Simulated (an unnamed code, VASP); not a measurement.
# C119N ((10,0) graphene nanotube bundle) in two plane-wave programs

One calculation is typed for both programs; each brings its own data sets. How far apart do they land? Of the first pair: The structure shown is the start of the unnamed-code relaxation below; VASP solves that cell, so the two are compared at the walk's first step.

Calculated with the unnamed code; plane waves, with VASP 6.6.1 beside it; PBE with D3(BJ).

## 1. Starting point

The cell holds 120 atoms: 1 N and 119 C. Cell: a = 11.130 Å, b = 11.130 Å, c = 12.783 Å, α = 90.0°, β = 90.0°, γ = 120.0°. It derives from C (graphene). As first built, before any earlier steps moved the atoms or strained the cell (in the runner's words): graphene sheet (a = 2.46 A) rolled into an (10,0) tube of diameter 7.83 A, 3 periods, hexagonal bundle with 3.3 A between walls; then minimised and run for 3 ps at 300 K (NVT) with a classical potential, last frame taken. The structure's axis is c. Nearest the centre at fractional (0.379, 0.050, 0.111): N1 at 0.00 Å, C2 at 1.42 Å, C36 at 1.42 Å, C40 at 1.43 Å, C3 at 2.44 Å, C35 at 2.44 Å, C119 at 2.46 Å, C85 at 2.46 Å.

## 2. The unnamed code: relaxation, PBE with D3(BJ)

The unnamed code runs on its default PAW (the set named soft_2) files.

The two programs are compared at the cell with which this relaxation starts, whose forces are those of its first step.

input.yaml

```yaml
crystal:
  lattice:
    - [11.13042, 0.0, 0.0]
    - [-5.56521, 9.63923, 0.0]
    - [0.0, 0.0, 12.78253]
  atoms:
    - { symbol: "N", position: [0.37865, 0.05042, 0.11094] }
    - { symbol: C, position: [0.40874, 0.17342, 0.05577] }
    - { symbol: C, position: [0.39803, 0.27879, 0.11091] }
    - { symbol: C, position: [0.34851, 0.35642, 0.05573] }
    - { symbol: C, position: [0.40859, 0.17342, 0.27758] }
    - { symbol: C, position: [0.39801, 0.27882, 0.2224] }
    - { symbol: C, position: [0.26627, 0.40043, 0.11091] }
    - { symbol: C, position: [0.15764, 0.40515, 0.05574] }
    - { symbol: C, position: [0.34856, 0.35651, 0.27757] }
    - { symbol: C, position: [0.2663, 0.40049, 0.22239] }
    - { symbol: C, position: [0.03332, 0.36991, 0.11092] }
    - { symbol: C, position: [0.9053, 0.29923, 0.05575] }
    - { symbol: C, position: [0.15771, 0.40528, 0.27757] }
    - { symbol: C, position: [0.03334, 0.36997, 0.22242] }
    - { symbol: C, position: [0.78603, 0.19864, 0.1109] }
    - { symbol: C, position: [0.68827, 0.07777, 0.05575] }
    - { symbol: C, position: [0.90532, 0.29934, 0.27759] }
    - { symbol: C, position: [0.78607, 0.19869, 0.22242] }
    - { symbol: C, position: [0.62142, 0.94954, 0.11093] }
    - { symbol: C, position: [0.59125, 0.82652, 0.05576] }
    - { symbol: C, position: [0.68834, 0.07783, 0.27759] }
    - { symbol: C, position: [0.62149, 0.94955, 0.22244] }
    - { symbol: C, position: [0.60182, 0.72109, 0.11092] }
    - { symbol: C, position: [0.65141, 0.6435, 0.05575] }
    - { symbol: C, position: [0.59132, 0.82652, 0.27759] }
    - { symbol: C, position: [0.6018, 0.72106, 0.22242] }
    - { symbol: C, position: [0.73378, 0.59965, 0.11092] }
    - { symbol: C, position: [0.84235, 0.59486, 0.05575] }
    - { symbol: C, position: [0.6514, 0.64347, 0.2776] }
    - { symbol: C, position: [0.73378, 0.59962, 0.22242] }
    - { symbol: C, position: [0.96667, 0.62999, 0.11093] }
[... 81 lines left out ...]
    - { symbol: C, position: [0.84238, 0.59489, 0.94426] }
    - { symbol: C, position: [0.96673, 0.63008, 0.88909] }
    - { symbol: C, position: [0.21397, 0.80131, 0.77756] }
    - { symbol: C, position: [0.31171, 0.92218, 0.72239] }
    - { symbol: C, position: [0.09474, 0.70079, 0.94425] }
    - { symbol: C, position: [0.21403, 0.80135, 0.88909] }
    - { symbol: C, position: [0.31188, 0.92221, 0.94424] }
    - { symbol: C, position: [0.37873, 0.05048, 0.88906] }
kpoints:
  mp_grid: { grid: [2, 2, 1] }
hamiltonian:
  xc: pbe
  dispersion: d3bj
scf:
  occupations: { method: fermi_dirac, width: 0.025 }
output:
  forces: true
  eigenvalues: true
relax:
  f_tol: 0.05
  max_steps: 90
```

The run is started by

```console
> dft run input.yaml --threads 8 --pin off --max-ram 15872MiB --backend cpu --events-out ev --progress --plain --runs-dir out
```

Numbers of over 12 decimals in the logs are rounded to 6 here.

What it wrote:

```text
Engine: dft, aarch64-unknown-linux-gnu
Pseudopotentials: kind: paw
Pseudopotential: N, paw, valence charge 5, recommended cutoff 420 eV (normal), N.paw
Pseudopotential: C, paw, valence charge 4, recommended cutoff 420 eV (normal), C.paw
Functional definition: PBE
  parameter kappa = 0.804
  parameter beta = 0.066725
  exchange = pbe_x(kappa = kappa, mu = beta*pi^2/3)
  correlation = pbe_c(beta = beta)
Crystal: 120 atoms, lattice volume = 1371.421 Å³
Basis set: ecut = 420 eV, 26869 PW (Γ), exchange–correlation on 150×150×180 points (8 copies of the dense FFT grid, shifted against one another)
Bands: 361, of which v1, the nominal top of the filled ones, is band 241 counted from 1 (240 counted from 0)
Symmetry: 1 space group operations
Space group: P1 (ITA 1), of the structure as read, at distance tolerance 1.1e-4 Å
k-points: 4
Non-local potential: N, projectors of the file, l = 0: 2, l = 1: 2, l = 2: 1
Non-local potential: C, projectors of the file, l = 0: 2, l = 1: 2, l = 2: 1
PAW form: soft (Blöchl's): semilocal exchange-correlation on the pseudo side does not see the compensation charge
PAW one-centre angular grid: N, 110 points (default); XC on 64 Gauss nodes
PAW one-centre angular grid: C, 110 points (default); XC on 64 Gauss nodes
Initial density: superposition of atomic densities (neutral atoms: chi_scale 0, normalization atom), corrected by the library's trained network
Initial wavefunctions: pseudopotential atomic-orbital guess
Functional: x = pbe(κ = 0.804, μ = 0.219515), c = pbe(β = 0.066725)
SCF iter   1: F=—  HF=-30242.280335 eV  |F-HF|=—  |Δ(HF+E_count)|=         —  Δρ=4.18e-3  dr2=4.06e-1  ethr=1.77e-3  ⟨swp⟩=6.2  Hψ=6430  notcnv=0  defer=344
preconditioner: auto → LDOS  [insulator: Δε(μ)=0.066 eV  Ē_g=15.152 eV  σ=0.025 eV  W_gap=0.57  n_scr=278 (ndim 8)  ℏωp=22.0 eV  f_vac=0.238  D(μ)=8.61/eV (n_scr^D=22)  ε∞_Penn≈3.1  β→1.0]
SCF iter   2: F=—  HF=-30242.380003 eV  |F-HF|=—  |Δ(HF+E_count)|=   9.97e-2  Δρ=2.15e-3  dr2=1.91e-1  ethr=8.43e-5  ⟨swp⟩=2.2  Hψ=2332  notcnv=0  defer=438
SCF iter   3: F=—  HF=-30242.333271 eV  |F-HF|=—  |Δ(HF+E_count)|=   4.67e-2  Δρ=7.46e-4  dr2=2.14e-2  ethr=3.98e-5  ⟨swp⟩=2.0  Hψ=1767  notcnv=0  defer=438
SCF iter   4: F=—  HF=-30242.330375 eV  |F-HF|=—  |Δ(HF+E_count)|=   2.90e-3  Δρ=1.87e-4  dr2=1.07e-3  ethr=4.45e-6  ⟨swp⟩=2.0  Hψ=1957  notcnv=0  defer=438
SCF iter   5: F=—  HF=-30242.330305 eV  |F-HF|=—  |Δ(HF+E_count)|=   7.00e-5  Δρ=6.58e-5  dr2=1.22e-4  ethr=2.23e-7  ⟨swp⟩=2.0  Hψ=1825  notcnv=0  defer=438
SCF iter   6: F=-30242.330285 eV  HF=-30242.330295 eV  |F-HF|=1.09e-5  |Δ(HF+E_count)|=   9.34e-6  Δρ=2.61e-5  dr2=1.52e-5  ethr=1.30e-8  ⟨swp⟩=22.8  Hψ=12275  notcnv=0
SCF 1 converged in 6 iterations: F = -30242.330285 eV  dr2 = 1.52e-5
  greatest PAW one-centre occupation: 0.780 electrons in one spin orbital (limit 2), on the N atom at site 0 (counted from 0), in its partial waves of l = 0
relax step   1: F+E_penalty+E_count = -30242.33028454 eV  Δ(F+E_penalty+E_count) = +0.000e0 eV  max|allowed force component| = 7.329e-1 eV/Å  Δτ_max = 0.0000 Å  (6 SCF iters, dr2 threshold 6.25e-5 eV, accepted)
Initial density: handed on by an earlier stage of this run
Initial wavefunctions: those handed on with the density
iter 1 solved again at ethr=3.55e-5 eV; its pass at ethr=3.10e-3 eV (dr2=1.71e-1 eV) is discarded
SCF iter   1: F=—  HF=-30242.459434 eV  |F-HF|=—  |Δ(HF+E_count)|=         —  Δρ=4.25e-3  dr2=1.73e-1  ethr=3.55e-5  ⟨swp⟩=2.0  Hψ=3919  notcnv=0  defer=438
preconditioner: auto → LDOS  [insulator: Δε(μ)=0.078 eV  Ē_g=14.886 eV  σ=0.025 eV  W_gap=0.65  n_scr=278 (ndim 8)  ℏωp=22.0 eV  f_vac=0.237  D(μ)=7.22/eV (n_scr^D=20)  ε∞_Penn≈3.2  β→1.0]
SCF iter   2: F=—  HF=-30242.438500 eV  |F-HF|=—  |Δ(HF+E_count)|=   2.09e-2  Δρ=1.86e-3  dr2=9.05e-2  ethr=3.55e-5  ⟨swp⟩=3.0  Hψ=2025  notcnv=0  defer=438
SCF iter   3: F=—  HF=-30242.408864 eV  |F-HF|=—  |Δ(HF+E_count)|=   2.96e-2  Δρ=3.07e-4  dr2=1.89e-3  ethr=1.88e-5  ⟨swp⟩=2.0  Hψ=1820  notcnv=0  defer=438
SCF iter   4: F=—  HF=-30242.409262 eV  |F-HF|=—  |Δ(HF+E_count)|=   3.98e-4  Δρ=9.08e-5  dr2=1.89e-4  ethr=3.93e-7  ⟨swp⟩=2.0  Hψ=2406  notcnv=0  defer=440
SCF iter   5: F=-30242.409214 eV  HF=-30242.409223 eV  |F-HF|=8.87e-6  |Δ(HF+E_count)|=   3.88e-5  Δρ=2.67e-5  dr2=1.37e-5  ethr=6.98e-9  ⟨swp⟩=12.8  Hψ=8750  notcnv=0
SCF 2 converged in 5 iterations: F = -30242.409214 eV  dr2 = 1.37e-5
  greatest PAW one-centre occupation: 0.782 electrons in one spin orbital (limit 2), on the N atom at site 0 (counted from 0), in its partial waves of l = 0
relax step   2: F+E_penalty+E_count = -30242.40921427 eV  Δ(F+E_penalty+E_count) = -7.893e-2 eV  max|allowed force component| = 4.536e-1 eV/Å  Δτ_max = 0.0365 Å  (5 SCF iters, dr2 threshold 3.36e-5 eV, accepted)
[...]
- { symbol: C, position: [0.158546, 0.405241, 0.277517] }
    - { symbol: C, position: [0.034445, 0.371102, 0.222243] }
    - { symbol: C, position: [0.786958, 0.199453, 0.110654] }
    - { symbol: C, position: [0.688838, 0.078720, 0.055463] }
    - { symbol: C, position: [0.906197, 0.300380, 0.277569] }
    - { symbol: C, position: [0.786991, 0.199370, 0.222274] }
    - { symbol: C, position: [0.620982, 0.950186, 0.110769] }
    - { symbol: C, position: [0.590587, 0.826865, 0.055546] }
    - { symbol: C, position: [0.689029, 0.078700, 0.277420] }
    - { symbol: C, position: [0.621146, 0.950178, 0.222082] }
    - { symbol: C, position: [0.599884, 0.720757, 0.110745] }
    - { symbol: C, position: [0.648016, 0.641644, 0.055373] }
    - { symbol: C, position: [0.590677, 0.826925, 0.277344] }
    - { symbol: C, position: [0.599889, 0.720764, 0.222200] }
    - { symbol: C, position: [0.730996, 0.598100, 0.110894] }
    - { symbol: C, position: [0.840115, 0.594385, 0.055706] }
    - { symbol: C, position: [0.648284, 0.641923, 0.277666] }
    - { symbol: C, position: [0.731193, 0.598401, 0.222285] }
    - { symbol: C, position: [0.964573, 0.630090, 0.111171] }
    - { symbol: C, position: [0.092577, 0.702223, 0.055656] }
    - { symbol: C, position: [0.840510, 0.595040, 0.277584] }
    - { symbol: C, position: [0.964701, 0.630364, 0.222274] }
    - { symbol: C, position: [0.210418, 0.803710, 0.111367] }
    - { symbol: C, position: [0.309015, 0.922779, 0.056310] }
[...]
- { symbol: C, position: [0.840658, 0.594991, 0.944076] }
    - { symbol: C, position: [0.965234, 0.630547, 0.888886] }
    - { symbol: C, position: [0.214249, 0.802220, 0.778245] }
    - { symbol: C, position: [0.314609, 0.921548, 0.722776] }
    - { symbol: C, position: [0.093248, 0.702158, 0.944455] }
    - { symbol: C, position: [0.213255, 0.802126, 0.890214] }
    - { symbol: C, position: [0.312977, 0.922466, 0.945954] }
    - { symbol: C, position: [0.383105, 0.050264, 0.889170] }
```

It took 1.8 min on 8 threads of Arm Neoverse V2, shared host; peak memory 8.9 GiB.

## 3. VASP: single point, PBE with D3(BJ), start cell, pair 1

The same cell, functional, mesh and smearing now go to VASP, with its own data sets.

Lines of VASP's logs that name or quote its potential files are left out.

INCAR

```
SYSTEM = C119N
PREC = Accurate
ENCUT = 520
EDIFF = 1E-06
NELM = 120
ISMEAR = -1
SIGMA = 0.025
LREAL = Auto
ALGO = Normal
GGA = PE
IVDW = 12
NBANDS = 336
LORBIT = 11
LWAVE = .FALSE.
LCHARG = .FALSE.
ISIF = 2
LASPH = .TRUE.
GGA_COMPAT = .FALSE.
KPAR = 4
```

POSCAR

```
C119N
1.0
   11.1304200000      0.0000000000      0.0000000000
   -5.5652100000      9.6392300000      0.0000000000
    0.0000000000      0.0000000000     12.7825300000
N C
1 119
Direct
    0.3786462800      0.0504189650      0.1109404789
    0.4087355515      0.1734163413      0.0557714318
    0.3980274609      0.2787878285      0.1109091862
    0.3485083096      0.3564185106      0.0557323159
    0.4085918013      0.1734163413      0.2775819810
    0.3980070847      0.2788189513      0.2223972875
    0.2662663003      0.4004261751      0.1109091862
[... 1 atom line left out ...]
    0.3485639782      0.3565118791      0.2775663347
    0.2662974231      0.4004884208      0.2223894644
[... 4 atom lines left out ...]
    0.7860307298      0.1986361981      0.1109013630
    0.6882652769      0.0777655477      0.0557479623
[... 1 atom line left out ...]
    0.7860656499      0.1986880695      0.2224207571
    0.6214203607      0.9495364256      0.1109326557
    0.5912488399      0.8265183007      0.0557636086
    0.6883413217      0.0778277933      0.2775898042
    0.6214884386      0.9495467999      0.2224364034
[... 2 atom lines left out ...]
    0.5913207150      0.8265183007      0.2775898042
[... 5 atom lines left out ...]
    0.9666675617      0.6299880800      0.1109326557
    0.0946978135      0.7007509936      0.0557714318
[... 1 atom line left out ...]
    0.9666789535      0.6299569571      0.2224129339
    0.2140141449      0.8013295668      0.1109091862
    0.3118500830      0.9221794687      0.0557401391
    0.0946974411      0.7006783737      0.2775585115
    0.2140037706      0.8013088182      0.2224207571
    0.3117049429      0.9221587201      0.2776210969
    0.3785512490      0.0504085907      0.2224520498
    0.3783909199      0.0504293393      0.4442313063
    0.4085468794      0.1734163413      0.3890700824
    0.3979777242      0.2788500741      0.4442391295
[... 12 atom lines left out ...]
    0.6883568831      0.0778589161      0.3890700824
[... 19 atom lines left out ...]
    0.3115933330      0.9221690944      0.3891013751
[... 4 atom lines left out ...]
    0.3786438727      0.0504500878      0.7775612496
[... 1 atom line left out ...]
    0.3980751626      0.2788293256      0.7775612496
[... 1 atom line left out ...]
    0.4087884403      0.1734682127      0.9442262213
    0.3980789598      0.2788189513      0.8890728205
[... 2 atom lines left out ...]
    0.3485134967      0.3564288849      0.9442418676
[... 8 atom lines left out ...]
    0.7859923849      0.1986673209      0.8890962900
[... 2 atom lines left out ...]
    0.6882255421      0.0777759219      0.9442418676
    0.6213598774      0.9495053028      0.8890571741
[... 2 atom lines left out ...]
    0.5912398555      0.8265183007      0.9442418676
[... 9 atom lines left out ...]
    0.2139678330      0.8013088182      0.7775612496
[... 1 atom line left out ...]
    0.0947455152      0.7007924907      0.9442496908
    0.2140335035      0.8013503153      0.8890884668
    0.3118836132      0.9222105915      0.9442418676
    0.3787313092      0.0504812106      0.8890571741
```

KPOINTS

```
Automatic mesh
0
Gamma
2 2 1
0 0 0
```

The projector-augmented-wave data sets are N and C (PBE family, release 64).

The run is started by

```console
> mpirun -np 16 vasp_std
```

What it wrote:

```text
[banner, memory and clock lines left out]
running   16 mpi-ranks, on    1 nodes
[...]
|                                                                             |
|           W    W    AA    RRRRR   N    N  II  N    N   GGGG   !!!           |
|           W    W   A  A   R    R  NN   N  II  NN   N  G    G  !!!           |
|           W    W  A    A  R    R  N N  N  II  N N  N  G       !!!           |
|           W WW W  AAAAAA  RRRRR   N  N N  II  N  N N  G  GGG   !            |
|           WW  WW  A    A  R   R   N   NN  II  N   NN  G    G                |
|           W    W  A    A  R    R  N    N  II  N    N   GGGG   !!!           |
|                                                                             |
|     For optimal performance we recommend to set                             |
|       NCORE = 2 up to number-of-cores-per-socket                            |
|     NCORE specifies how many cores store one orbital (NPAR=cpu/NCORE).      |
|     This setting can greatly improve the performance of VASP for DFT.       |
|     The default, NCORE=1 might be grossly inefficient on modern             |
|     multi-core architectures or massively parallel machines. Do your        |
|     Unfortunately you need to use the default for GW and RPA                |
|     calculations (for HF NCORE is supported but not extensively tested      |
|     yet).                                                                   |
|                                                                             |

 LDA part: xc-table for (Slater+PW92), standard interpolation
 POSCAR, INCAR and KPOINTS ok, starting setup
[...]
entering main loop
       N       E                     dE             d eps       ncg     rms          rms(c)
DAV:   1     0.248763375740E+04    0.24876E+04   -0.23497E+05  2712   0.130E+03
DAV:   2    -0.880936871751E+03   -0.33686E+04   -0.31890E+04  3344   0.298E+02
DAV:   3    -0.115435637136E+04   -0.27342E+03   -0.26947E+03  3224   0.831E+01
DAV:   4    -0.116167546318E+04   -0.73191E+01   -0.72826E+01  3488   0.147E+01
[...]
DAV:  17    -0.108769236655E+04   -0.16475E-05   -0.17406E-06  2488   0.257E-03    0.175E-03
DAV:  18    -0.108769236784E+04   -0.12901E-05   -0.49758E-07  2000   0.146E-03    0.621E-04
DAV:  19    -0.108769236811E+04   -0.27175E-06   -0.11093E-07  1896   0.679E-04
   1 F= -.11024036E+04 E0= -.11023947E+04  d E =-.177347E-01
```

OUTCAR, selected parts (step 3):

```text
  FREE ENERGIE OF THE ION-ELECTRON SYSTEM (eV)
  ---------------------------------------------------
  free  energy   TOTEN  =     -1102.4035919939 eV

  energy  without entropy=    -1102.3858572962  energy(sigma->0) =    -1102.39472465
```

The run ends at a pressure of 1.26 GPa, with forces up to 0.80 eV/Å.

## 4. Differences

Known differences besides the potentials themselves: the cutoff is 420 eV in the unnamed code and 520 eV in VASP (PREC = Accurate, projectors in real space). Total energies have different zeros and are not compared.

Forces on 10 of the 120 atoms, those with the largest forces and the largest differences (eV/Å; atoms numbered as in POSCAR):

| atom | unnamed code x, y, z | VASP x, y, z |
| --- | --- | --- |
| C2 | -0.344, -0.252, -0.026 | -0.326, -0.248, -0.025 |
| C3 | 0.157, -0.448, 0.154 | 0.166, -0.437, 0.149 |
| C8 | -0.024, 0.004, -0.043 | -0.039, 0.012, -0.037 |
| C35 | -0.015, 0.396, 0.163 | -0.005, 0.390, 0.157 |
| C36 | -0.324, 0.174, -0.136 | -0.307, 0.168, -0.136 |
| C40 | -0.020, 0.018, -0.694 | -0.003, 0.016, -0.696 |
| C81 | 0.100, 0.017, 0.616 | 0.114, 0.015, 0.617 |
| C85 | 0.208, -0.285, 0.619 | 0.222, -0.280, 0.620 |
| C119 | 0.157, 0.269, 0.733 | 0.168, 0.262, 0.732 |
| C120 | 0.166, 0.055, -0.672 | 0.181, 0.053, -0.669 |

The forces differ by 8.0 meV/Å r.m.s., which is 6.0 % of the r.m.s. force of 0.132 eV/Å (both taken over all components). Where the cell holds vacuum, a pressure given here is an average over it and none of the material.

## 5. The unnamed code: relaxation, PBE with D3(BJ)

This run makes the geometry at which the two programs are then compared.

The structure compared here is the end of the unnamed-code relaxation.

This is the run of step 2 again, met here at its other cell.

(Continued in part 2 of 2.)

[Lines on the potential files, build, host, timing and source positions are cut from VASP's logs without a mark.]

[Logs are printed without paths, hosts, clocks, repeated set-up lines and the standing remarks that a program may print on its own settings, such as how far it seeks lower states.]

[Hosts, paths, dates, database ids (printed as entryN), source tags and the programs' standing remarks are cut or masked in the printed files.]

[VASP runs that did not converge can be left out without a line of their own.]
